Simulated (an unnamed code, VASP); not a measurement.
# Cross-check of Ti between VASP and the unnamed code, part 3 of 3

Aim: how closely do two programs agree when they are given the same cell, functional and k mesh? Of the first pair: The structure shown is frame 250 of the unnamed code's trajectory.

VASP 6.6.1 and the unnamed code.

So far. Step 6 (VASP: single point, PBEsol, pair 2): The run ends at a pressure of -6.14 GPa, with forces up to 3.3 eV/Å.

## (9) VASP: single point, PBEsol, pair 3

Level of this step: PBEsol; plane waves and PAW (Ti_sv) (VASP).

The same cell, functional, mesh and smearing now go to VASP, with its own data sets.

File INCAR:

```
SYSTEM = Ti
PREC = Accurate
ENCUT = 400
EDIFF = 1E-06
NELM = 120
ISMEAR = -1
SIGMA = 0.172
LREAL = Auto
ALGO = Normal
GGA = PS
NBANDS = 336
LASPH = .TRUE.
LORBIT = 11
LWAVE = .FALSE.
LCHARG = .FALSE.
ISIF = 2
GGA_COMPAT = .FALSE.
NCORE = 2
```

File POSCAR:

```
Ti
1.0
    9.7550000000      0.0000000000      0.0000000000
    0.0000000000      9.7550000000      0.0000000000
    0.0000000000      0.0000000000      9.7550000000
Ti
48
Direct
    0.4092465402      0.8311019990      0.2009328549
    0.8228703229      0.1614659149      0.3769349052
    0.5242644798      0.3401537673      0.3808713480
    0.9336852896      0.8526806766      0.9726704254
    0.2174372117      0.8321681189      0.4239774475
    0.3658636597      0.1890517683      0.6728241927
    0.1733572527      0.5943721169      0.5903434136
    0.1174987186      0.3215889288      0.1642337263
    0.4225627883      0.5074730907      0.6353664787
    0.2826858022      0.3162480779      0.3732649923
    0.9188211174      0.8798564839      0.5562378268
    0.6441209636      0.8993644285      0.1138903127
    0.5967811379      0.7775294721      0.4258534085
    0.9296053306      0.5842132240      0.7793849308
    0.4353972322      0.2031368529      0.9314710405
    0.6045515120      0.2285392107      0.7224397745
    0.1554587391      0.9866427473      0.6525166581
    0.4161968221      0.0532444900      0.4649000513
    0.1560533060      0.0963710917      0.9076268580
    0.1102203998      0.5948334188      0.2981547924
    0.1954689903      0.8796514608      0.1041107125
    0.9193644285      0.8492567914      0.2681906715
    0.4772321886      0.9562583291      0.8963198360
    0.8760020502      0.3059764223      0.6221937468
    0.1316350589      0.1393951820      0.4801947719
    0.8431471040      0.6380522809      0.0503434136
    0.4175294721      0.8011686315      0.6160635572
    0.2218042030      0.8049000513      0.8427063045
    0.6892157868      0.0471348027      0.5453408508
    0.3597847258      0.6059661712      0.3377960021
    0.8369861609      0.4030035879      0.1940235777
    0.3519528447      0.1124654024      0.1777754997
    0.2890107637      0.4394771912      0.9081086622
    0.8713685290      0.6061609431      0.4222655049
    0.6239261917      0.4776832394      0.9093080472
    0.7272270630      0.0912045105      0.9599589954
    0.9834238852      0.3739210661      0.9641927217
    0.9148641722      0.1101076371      0.1203587904
    0.8767503844      0.0486007176      0.7603280369
    0.7070015377      0.8305996925      0.8413018965
    0.4174782163      0.4150896976      0.1212403895
    0.4670117888      0.6846437724      0.9008713480
    0.0619579703      0.3932957458      0.4237006663
    0.1340235777      0.3078831369      0.7396822142
    0.6711635059      0.5736955407      0.6481291645
    0.1455048693      0.5773859559      0.0513890313
    0.6146283957      0.6110507432      0.2116248078
    0.6142798565      0.1938493080      0.1996514608
```

File KPOINTS:

```
Automatic mesh
0
Gamma
1 1 1
0 0 0
```

Potentials, in the order of the species: Ti_sv (PBE family, release 64).

Command:

```console
$ mpirun -np 8 vasp_gam
```

The program printed:

```text
[... set-up lines as in an earlier step ...]
 entering main loop
       N       E                     dE             d eps       ncg     rms          rms(c)
DAV:   1     0.944284899072E+04    0.94428E+04   -0.27974E+05   672   0.198E+03
DAV:   2     0.102493703713E+04   -0.84179E+04   -0.82993E+04   672   0.673E+02
DAV:   3    -0.149516881006E+03   -0.11745E+04   -0.11246E+04   976   0.223E+02
DAV:   4    -0.397767703642E+03   -0.24825E+03   -0.23928E+03  1008   0.791E+01
[...]
DAV:  44    -0.380086964779E+03   -0.12141E-05   -0.12125E-05   360   0.157E-04    0.106E-04
DAV:  45    -0.380086965822E+03   -0.10427E-05   -0.10420E-05   360   0.145E-04    0.178E-04
DAV:  46    -0.380086966757E+03   -0.93444E-06   -0.93079E-06   360   0.145E-04
   1 F= -.38008697E+03 E0= -.37608310E+03  d E =-.800773E+01
```

From OUTCAR (step 9):

```text
  Total      -37.3188801    -52.4020580    -40.4414615     -1.0357954      3.8933043     -2.5670070
  in kB      -64.4106028    -90.4434467    -69.8000291     -1.7877334      6.7196571     -4.4305314
  external PRESSURE =     -74.8846929 kB  Pullay stress =       0.0000000 kB

 POSITION                                       TOTAL-FORCE (eV/Angst)
 -----------------------------------------------------------------------------------
      3.99220      8.10740      1.96010         0.757063     -0.638447     -0.048151
      8.02710      1.57510      3.67700         0.919465      0.471902     -0.529395
      5.11420      3.31820      3.71540         1.307403      0.466990      1.194787
      9.10810      8.31790      9.48840         0.999291      1.076713     -0.289389
      2.12110      8.11780      4.13590        -0.624767      0.508060     -0.449730
      3.56900      1.84420      6.56340        -1.248604      0.181500     -0.321689
      1.69110      5.79810      5.75880        -0.081627      0.681674      0.265099
      1.14620      3.13710      1.60210         0.969641     -1.177902     -0.467280
      4.12210      4.95040      6.19800         0.209766     -0.680121      0.286662
      2.75760      3.08500      3.64120         1.858831      0.516045      0.819496
      8.96310      8.58300      5.42610        -0.185818     -0.849828     -0.398954
      6.28340      8.77330      1.11100         1.124552     -0.080879      0.994722
      5.82160      7.58480      4.15420         0.574316      0.009160     -0.455779
      9.06830      5.69900      7.60290         0.259684      0.117149     -0.362490
[...]
-----------------------------------------------------------------------------------
    total drift:                                0.001082     -0.009189     -0.008457

  FREE ENERGIE OF THE ION-ELECTRON SYSTEM (eV)
  ---------------------------------------------------
  free  energy   TOTEN  =      -380.0869667566 eV

  energy  without entropy=     -372.0792413884  energy(sigma->0) =     -376.08310407

[... 2 parts as in an earlier step ...]

[... 1 further part left out ...]
[key lines of the parts left out:]
E-fermi :   6.8784
```

The run ends at a pressure of -7.49 GPa, with forces up to 3.0 eV/Å.

## (10) Differences

Forces on 10 of the 48 atoms, those with the largest forces and the largest differences (eV/Å; atoms numbered as in POSCAR):

| atom | unnamed code x, y, z | VASP x, y, z |
| --- | --- | --- |
| Ti1 | 0.734, -0.638, -0.067 | 0.757, -0.638, -0.048 |
| Ti3 | 1.305, 0.465, 1.193 | 1.307, 0.467, 1.195 |
| Ti10 | 1.845, 0.517, 0.831 | 1.859, 0.516, 0.819 |
| Ti17 | 0.790, -0.358, 0.977 | 0.792, -0.389, 1.016 |
| Ti20 | -1.342, 1.332, -0.624 | -1.343, 1.339, -0.628 |
| Ti25 | -1.089, -0.393, -0.861 | -1.087, -0.363, -0.893 |
| Ti30 | 0.824, -0.858, 1.334 | 0.833, -0.865, 1.329 |
| Ti37 | -1.372, -0.961, -1.718 | -1.376, -0.956, -1.725 |
| Ti43 | -2.521, -0.441, 1.541 | -2.542, -0.442, 1.552 |
| Ti46 | 0.325, 1.971, -0.349 | 0.318, 1.980, -0.342 |

The forces differ by 9.1 meV/Å r.m.s., which is 1.1 % of the r.m.s. force of 0.798 eV/Å (both taken over all components).

## (11) Outcome

| Item | Value |
| --- | --- |
| r.m.s. force difference (single point, PBEsol, pair 1) | 5.8 % of the r.m.s. force |
| r.m.s. force difference (single point, PBEsol, pair 2) | 5.8 % of the r.m.s. force |
| r.m.s. force difference (single point, PBEsol, pair 3) | 1.1 % of the r.m.s. force |

**Reading.** The r.m.s. force difference is 5.8 % of the r.m.s. force (single point, PBEsol, pair 1), beyond the 3 % picked in this series as the mark of a large difference. What causes the difference of the single point, PBEsol, pair 1 pair stays open here. What causes the difference of the single point, PBEsol, pair 2 pair stays open here. Such differences can come from data sets, numerical settings and the points named under the comparisons, not from the functional's error against experiment.

[Lines on the potential files, build, host, timing and source positions are cut from VASP's logs without a mark.]

[Logs are printed without paths, hosts, clocks, repeated set-up lines and the standing remarks that a program may print on its own settings, such as how far it seeks lower states.]

[Hosts, paths, dates, database ids (printed as entryN), source tags and the programs' standing remarks are cut or masked in the printed files.]

[VASP runs that did not converge can be left out without a line of their own.]
